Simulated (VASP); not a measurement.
Consider the following.

```
CELL_PARAMETERS angstrom
      0.00000     2.20055     2.20055
      2.20055     0.00000     2.20055
      2.20055     2.20055     0.00000
ATOMIC_POSITIONS crystal
  Al 0.00000 0.00000 0.00000
  N  0.25000 0.25000 0.25000
```

Calculation: PBE GGA, VASP's PBE PAW potentials (set 64) (plane waves; VASP 6.6.1). Numerical set-up: 520 eV cut-off, 13×13×13 Γ-centred mesh, Gaussian smearing of 0.010 eV, potentials Al N.

Q: Give the direction-averaged independent-particle dielectric function (no local fields, no excitons; a broadening of 0.1 eV leaves a tail below the gap, and fine structure carries the noise of the k-mesh).

A: 
```
ħω (eV)     ε₁    ε₂
-------  -----  ----
0.00      4.75  0.00
0.40      4.76  0.01
0.80      4.79  0.01
1.20      4.84  0.01
1.60      4.91  0.02
2.00      5.01  0.03
2.40      5.14  0.04
2.80      5.32  0.05
3.20      5.56  0.07
3.60      5.91  0.11
4.00      6.33  0.37
4.40      6.98  1.06
4.80      7.25  0.88
5.30      8.20  2.48
5.70      7.88  2.93
6.10      8.28  4.11
6.50      5.85  5.65
6.90      5.98  7.62
7.30      4.35  7.50
7.70      3.11  7.32
8.10     -0.24  7.23
8.50      0.53  3.40
8.90      2.36  3.16
9.30      2.77  4.15
9.70      2.29  5.45
10.10     2.74  4.27
10.60     2.88  4.30
11.00     2.04  6.80
11.40    -0.50  4.83
11.80     0.39  5.26
12.20     0.59  6.05
12.60    -2.06  5.39
13.00    -2.12  4.53
13.40    -1.98  3.33
13.80    -1.85  2.82
14.20    -1.63  2.45
14.60    -2.61  2.46
15.00    -1.80  1.48
15.40    -1.58  1.18
15.90    -1.39  1.18
```
ε₂ peaks at 6.3 eV (height 6.9), 8.0 eV (height 8.0), 10.2 eV (height 5.5), 11.1 eV (height 7.1), 12.3 eV (height 6.7); ε₁(0) averages 4.75, so the electronic refractive index below the gap tends to √4.75 = 2.18.

The compound is AlN in the zinc blende structure, a metastable form; wurtzite is the usual one. It was relaxed first.
